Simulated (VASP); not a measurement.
# Ba2TeS (alpha-NaFeO2 type (invented)) in VASP: notebook, part 2 of 2

VASP 6.6.1. The steps go on from the part before.

### Step 4. Relaxation of the atoms, LDA (strain xx of +0.005)

INCAR reads:

```
  PREC = Accurate
  ENCUT = 520
  EDIFF = 1E-7
  ISMEAR = 0
  SIGMA = 0.01
  LREAL = F
  LASPH = T
  NELM = 60
  ALGO = Normal
  ISIF = 2
  LWAVE = F
  LCHARG = F
  GGA = CA
  IBRION = 2
  NSW = 50
  EDIFFG = -0.002
  KPAR = 4
```

KPOINTS reads:

```
Automatic mesh
0
Gamma
  6 6 6
```

POSCAR reads:

```
Ba2TeS
1.0
    2.3244158870      1.3353255105      7.6219660918
   -2.3244158870      1.3353255105      7.6219660918
    0.0000000000     -2.6706510210      7.6219660918
S Te Ba
1 1 2
Direct
    1.0000000000      0.0000000000      0.0000000000
    0.5000000000      0.5000000000      0.5000000000
    0.2578335568      0.2578335568      0.2578335568
    0.7421664432      0.7421664432      0.7421664432
```

Potentials or basis: VASP PAW LDA potentials, release 64 (S, Te, Ba_sv).

Launch:

```
$ cat potpaw_LDA.64/S/POTCAR potpaw_LDA.64/Te/POTCAR potpaw_LDA.64/Ba_sv/POTCAR > POTCAR
$ mpirun -np 4 vasp_std > vasp.out
```

OUTCAR:

```text
PREC = Accurate
   ENCUT = 520
   EDIFF = 1E-7
   ISMEAR = 0
   LREAL = F
   LASPH = T
   NELM = 60
   ISIF = 2
   GGA = CA
   IBRION = 2
   NSW = 50
   EDIFFG = -0.002

 ion  position               nearest neighbor table
   1  0.000  0.000  0.000-   4 3.18   3 3.18   4 3.19   4 3.19   3 3.19   3 3.19
   2  0.500  0.500  0.500-   3 3.39   4 3.39   3 3.40   3 3.40   4 3.40   4 3.40
   3  0.258  0.258  0.258-   1 3.18   1 3.19   1 3.19   2 3.39   2 3.40   2 3.40   4 4.37   4 4.37
                             4 4.37
   4  0.742  0.742  0.742-   1 3.18   1 3.19   1 3.19   2 3.39   2 3.40   2 3.40   3 4.37   3 4.37
                             3 4.37

  LATTYP: Found a base centered monoclinic cell.
 ALAT       =     8.0119530630
 B/A-ratio  =     0.5802370205
 C/A-ratio  =     1.0080323122
 COS(beta)  =    -0.3306772306

  Lattice vectors:

 A1 = (   2.3244158870,   4.0059765315,   0.0000000000)
 A2 = (  -2.3244158870,   4.0059765315,   0.0000000000)
 A3 = (   0.0000000000,  -2.6706510210,   7.6219660918)

Analysis of symmetry for initial positions (statically):
=====================================================================
 Subroutine PRICEL returns:
 Original cell was already a primitive cell.

 Routine SETGRP: Setting up the symmetry group for a
 base centered monoclinic supercell.

 Subroutine GETGRP returns: Found  4 space group operations
 (whereof  4 operations were pure point group operations)
 out of a pool of  4 trial point group operations.

The static configuration has the point symmetry C_2h.

Analysis of symmetry for dynamics (positions and initial velocities):
=====================================================================
 Subroutine PRICEL returns:
 Original cell was already a primitive cell.

 Routine SETGRP: Setting up the symmetry group for a
 base centered monoclinic supercell.

 Subroutine GETGRP returns: Found  4 space group operations
[... 129 lines left out ...]
  Fermi-wavevector in a.u.,A,eV,Ry     =   0.996365  1.882857 13.507088  0.992743
  Thomas-Fermi vector in A             =   2.128448
   LORBIT       =      0    0 simple, 1 ext, 2 COOP (PROOUT), +10 PAW based schemes
   GGA     = CA    functional components
   LHFCALC =     F    Hartree Fock is set to
   AEXX    =    0.0000 exact exchange contribution
   IVDW    =     0    specifies the selected vdW correction
   LEPSILON=     F    determine dielectric tensor
   LRPA    =     F    only Hartree local field effects (RPA)
 conjugate gradient relaxation of ions
 non-spin polarized calculation
 Gauss-broadening in eV      SIGMA  =   0.01
  energy-cutoff  :      520.00
  volume of cell :      141.94
 maximum number of plane-waves:      3843
   NGX = 29   NGY = 29   NGZ = 29

--------------------------------------- Ionic step        1  -------------------------------------------

 number of electron      31.9999999 magnetization

 Free energy of the ion-electron system (eV)
  ---------------------------------------------------
  ext. energy  EPLUGINS =         0.00000000
  ---------------------------------------------------
  free energy    TOTEN  =       -20.67429904 eV

  energy without entropy =      -20.67429904  energy(sigma->0) =      -20.67429904

------------------------ aborting loop because EDIFF is reached ----------------------------------------

  FORCE on cell =-STRESS in cart. coord.  units (eV):
  Direction    XX          YY          ZZ          XY          YZ          ZX
  --------------------------------------------------------------------------------------
  -------------------------------------------------------------------------------------
  Total        0.2161684      0.4365816      0.3911128      0.0000000     -0.0644360      0.0000000
  in kB        2.4399646      4.9278423      4.4146207      0.0000000     -0.7273102      0.0000000
  external PRESSURE =       3.9274759 kB  Pullay stress =       0.0000000 kB
[... 139 lines left out ...]
--------------------------------------- Ionic step        5  -------------------------------------------

 number of electron      31.9999999 magnetization

 Free energy of the ion-electron system (eV)
  ---------------------------------------------------
  ext. energy  EPLUGINS =         0.00000000
  ---------------------------------------------------
  free energy    TOTEN  =       -20.67430789 eV

  energy without entropy =      -20.67430789  energy(sigma->0) =      -20.67430789

 E-fermi :   2.4656     XC(G=0):  -8.9894

 val. band max:        2.3673977798   @ k =   0.0000   0.0000   0.0000
 cond. band min:       3.5948757494   @ k =   0.5000   0.5000   0.0000
 fundamental gap:      1.2274779696
 Fermi energy:         2.4655969647

 k-point     1 :       0.0000    0.0000    0.0000
  band No.  band energies     occupation
      1     -24.3094      2.00000
      2     -24.2674      2.00000
      3     -10.4021      2.00000
      4      -9.4738      2.00000
      5      -9.4727      2.00000
      6      -9.4391      2.00000
[... 541 lines left out ...]
     19       6.5789      0.00000
     20       6.8777      0.00000

 [... further k-points ...]
[... 5 lines left out ...]
  --------------------------------------------------------------------------------------
  -------------------------------------------------------------------------------------
  Total        0.2199743      0.4343687      0.3934653      0.0000000     -0.0631768      0.0000000
  in kB        2.4829235      4.9028638      4.4411740      0.0000000     -0.7130980      0.0000000
  external PRESSURE =       3.9423205 kB  Pullay stress =       0.0000000 kB
[... 19 lines left out ...]
  FREE ENERGIE OF THE ION-ELECTRON SYSTEM (eV)
  ---------------------------------------------------
  free  energy   TOTEN  =       -20.6743078885 eV

  energy  without entropy=      -20.6743078885  energy(sigma->0) =      -20.67430789

 reached required accuracy - stopping structural energy minimisation
```

OSZICAR:

```text
N       E                     dE             d eps       ncg     rms          rms(c)
DAV:   1     0.212238045954E+03    0.21224E+03   -0.13282E+04  2720   0.134E+03
DAV:   2    -0.498599590697E+01   -0.21722E+03   -0.20911E+03  3820   0.245E+02
DAV:   3    -0.207550900598E+02   -0.15769E+02   -0.15493E+02  3512   0.716E+01
[... 28 lines left out ...]
   4 F= -.20674307E+02 E0= -.20674307E+02  d E =-.773306E-05
       N       E                     dE             d eps       ncg     rms          rms(c)
DAV:   1    -0.206743073052E+02   -0.55673E-06   -0.27991E-04  2792   0.859E-02    0.387E-03
DAV:   2    -0.206743078735E+02   -0.56824E-06   -0.77196E-06  3236   0.167E-02    0.147E-03
DAV:   3    -0.206743078885E+02   -0.15075E-07   -0.37284E-07  3108   0.284E-03
   5 F= -.20674308E+02 E0= -.20674308E+02  d E =-.111689E-05
```

CONTCAR:

```text
Ba2TeS
   1.00000000000000
     2.3244158869999998    1.3353255104999999    7.6219660918000001
    -2.3244158869999998    1.3353255104999999    7.6219660918000001
     0.0000000000000000   -2.6706510209999998    7.6219660918000001
  S               Te              Ba
     1     1     2
Direct
     0.0000000000000000    0.0000000000000000    0.0000000000000000
     0.5000000000000000    0.5000000000000000    0.5000000000000000
     0.2576226055981415    0.2576226055981415    0.2581891919780277
     0.7423773944018585    0.7423773944018585    0.7418108080219724

  0.00000000E+00  0.00000000E+00  0.00000000E+00
  0.00000000E+00  0.00000000E+00  0.00000000E+00
  0.00000000E+00  0.00000000E+00  0.00000000E+00
  0.00000000E+00  0.00000000E+00  0.00000000E+00
```

Wall time 4.3 min (4 MPI ranks of AMD EPYC 7R13 (Zen 3), shared host); peak memory 0.53 GiB.

What came out:

* Free energy: -20.6743 eV
* Energy gained by relaxing: 0.0 meV/atom
* Ionic steps: 5
* Pressure after relaxing: 0.4 GPa
* Band gap on the k mesh: 1.23 eV (least direct gap 1.58 eV)

Final structure:
```yaml
crystal:
  lattice:
    - [2.32442, 1.33533, 7.62197]
    - [-2.32442, 1.33533, 7.62197]
    - [0.00000, -2.67065, 7.62197]
  atoms:
    - { symbol: S, position: [0.00000, 0.00000, 0.00000] }
    - { symbol: Te, position: [0.50000, 0.50000, 0.50000] }
    - { symbol: Ba, position: [0.25762, 0.25762, 0.25819] }
    - { symbol: Ba, position: [0.74238, 0.74238, 0.74181] }
```

Levels at points of the mesh, in eV from the valence-band top:
| k point | band 12 | band 13 | band 14 | band 15 | band 16 | band 17 | band 18 | band 19 | band 20 |
| --- | --- | --- | --- | --- | --- | --- | --- | --- | --- |
| (0.00, 0.00, 0.00) | -1.74 | -1.73 | -0.31 | -0.02 | 0.00 | 2.78 | 2.88 | 2.91 | 3.02 |
| (0.50, 0.00, 0.00) | -1.70 | -1.49 | -1.41 | -1.09 | -0.61 | 2.30 | 2.79 | 4.65 | 5.26 |
| (0.50, 0.50, 0.00) | -1.68 | -1.58 | -1.13 | -0.56 | -0.37 | 1.23 | 4.48 | 4.80 | 4.87 |
| (0.00, 0.00, 0.50) | -1.70 | -1.50 | -1.41 | -1.09 | -0.63 | 2.30 | 2.79 | 4.64 | 5.26 |
| (0.50, 0.00, 0.50) | -1.67 | -1.57 | -1.15 | -0.56 | -0.35 | 1.23 | 4.48 | 4.78 | 4.86 |
| (0.50, 0.50, 0.50) | -1.57 | -1.56 | -1.54 | -0.42 | -0.40 | 2.97 | 3.32 | 3.47 | 3.50 |

Caveat: the cell differs from its parent crystal (strain xx of +0.005); spin-orbit coupling is left out, which moves the levels of the heavy elements. A k mesh can miss the band edges.

### Step 5. Overview

| task | cell | cutoff (eV) | smearing | gap on the mesh (eV) | pressure (GPa) |
| --- | --- | --- | --- | --- | --- |
| single point | a = 8.080, b = 8.080, c = 8.076 Å, angles 33.3, 33.3, 33.4°, 4 atoms, atomic positions A | 520 | gaussian 0.01 eV | 1.23 | 0.4 |
| relaxation of cell and atoms | relaxed from a = 8.267 Å, angles 33.6°, 4 atoms, atomic positions B | 600 | gaussian 0.1 eV | 1.28 | -0.2 |
| relaxation of the atoms | atoms relaxed from a = 8.080, b = 8.080, c = 8.076 Å, angles 33.3, 33.3, 33.4°, 4 atoms, atomic positions C | 520 | gaussian 0.01 eV | 1.23 | 0.4 |

Alike in all rows: level LDA; potentials or basis VASP PAW LDA potentials, release 64 (S, Te, Ba_sv); no spin polarisation; k mesh 6 × 6 × 6.

Caveats: spin-orbit coupling is left out, which moves the levels of the heavy elements.

Absolute energies hang on the potentials; compare differences alone.
